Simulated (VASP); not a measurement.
All values below come from LDA (Ceperley-Alder, Perdew-Zunger), VASP's LDA PAW potentials (set 64) (plane waves; VASP 6.6.1).

Input for VASP

POSCAR:
```
TlBr
1.0
  3.3104864807   0.0000000000   0.0000000000
  0.0000000000   3.3104864807   0.0000000000
  0.0000000000   0.0000000000   3.3104864807
Tl Br
1 1
Direct
  0.0000000000   0.0000000000   0.0000000000
  0.5000000000   0.5000000000   0.5000000000
```

**INCAR**
```
! general
SYSTEM =TlBr
PREC   =Accurate
ENCUT  =500
LREAL  =.FALSE.   ! projection in real space or not
LASPH  =.TRUE.   ! aspherical one-centre terms

! electronic loop
EDIFF  =1E-6
NELM   =100
ALGO   =Normal   ! blocked Davidson
LMAXMIX=4   ! l cut-off of mixed one-centre charges

! smearing
ISMEAR =1   ! Methfessel-Paxton
SIGMA  =0.1

! ions
IBRION =2   ! conjugate gradients
NSW    =40   ! most ionic steps
ISIF   =3   ! ions, shape and volume
EDIFFG =-0.02   ! ionic stop
PSTRESS=450   ! kbar

! output
LWAVE  =.FALSE.
LCHARG =.FALSE.
```

**KPOINTS**
```
Automatic
0
gamma
11 11 11
```

POTCAR, in this order: Tl_d Br (LDA.64 set). Program: vasp_std.

What VASP printed:

### OSZICAR
```
       N       E                     dE             d eps       ncg     rms          rms(c)
DAV:   1     0.100525083010E+03    0.10053E+03   -0.10560E+04  1648   0.130E+03
DAV:   2    -0.203133174915E+01   -0.10256E+03   -0.10061E+03  1922   0.276E+02
DAV:   3    -0.477434792505E+01   -0.27430E+01   -0.27362E+01  1736   0.412E+01
DAV:   4    -0.478570135825E+01   -0.11353E-01   -0.11353E-01  1868   0.313E+00
DAV:   5    -0.478578162774E+01   -0.80269E-04   -0.80269E-04  1760   0.251E-01    0.135E+01
DAV:   6    -0.469439951930E+01    0.91382E-01   -0.15382E-01  1682   0.362E+00    0.835E+00
DAV:   7    -0.468540871851E+01    0.89908E-02   -0.90416E-02  1742   0.235E+00    0.912E-01
DAV:   8    -0.468211649887E+01    0.32922E-02   -0.20271E-02  1652   0.131E+00    0.133E-01
DAV:   9    -0.468217678090E+01   -0.60282E-04   -0.11388E-03  1670   0.293E-01    0.740E-02
DAV:  10    -0.468216175701E+01    0.15024E-04   -0.14169E-04  1714   0.124E-01    0.245E-02
DAV:  11    -0.468215874210E+01    0.30149E-05   -0.27641E-05  1706   0.503E-02    0.855E-03
DAV:  12    -0.468215869204E+01    0.50054E-07   -0.11303E-06  1086   0.103E-02
   1 F= 0.55079165E+01 E0= 0.55081969E+01  d E =0.550792E+01
```

File OUTCAR:
```
------------------------ aborting loop because EDIFF is reached ----------------------------------------
  FORCE on cell =-STRESS in cart. coord.  units (eV):
  Direction    XX          YY          ZZ          XY          YZ          ZX
  --------------------------------------------------------------------------------------
  Total       10.1625277     10.1625277     10.1625277      0.0000000      0.0000000     -0.0000000
  in kB      448.7834865    448.7834865    448.7834865      0.0000000      0.0000000     -0.0000000
  external PRESSURE =      -1.2165135 kB  Pullay stress =     450.0000000 kB
  volume of cell :       36.28
      direct lattice vectors                 reciprocal lattice vectors
     3.310486481  0.000000000  0.000000000     0.302070407  0.000000000  0.000000000
     0.000000000  3.310486481  0.000000000     0.000000000  0.302070407  0.000000000
     0.000000000  0.000000000  3.310486481     0.000000000  0.000000000  0.302070407
  FREE ENERGIE OF THE ION-ELECTRON SYSTEM (eV)
  ---------------------------------------------------
  free  energy   TOTEN  =        -4.6821586920 eV

  energy  without entropy=       -4.6813174493  energy(sigma->0) =       -4.68187828
  enthalpy is  TOTEN    =         5.5079164694 eV   P V=       10.1900751615

 reached required accuracy - stopping structural energy minimisation
```
(Selected blocks of OUTCAR.)

The compound is TlBr in the CsCl type structure. It was relaxed first under an external pressure of 45 GPa.
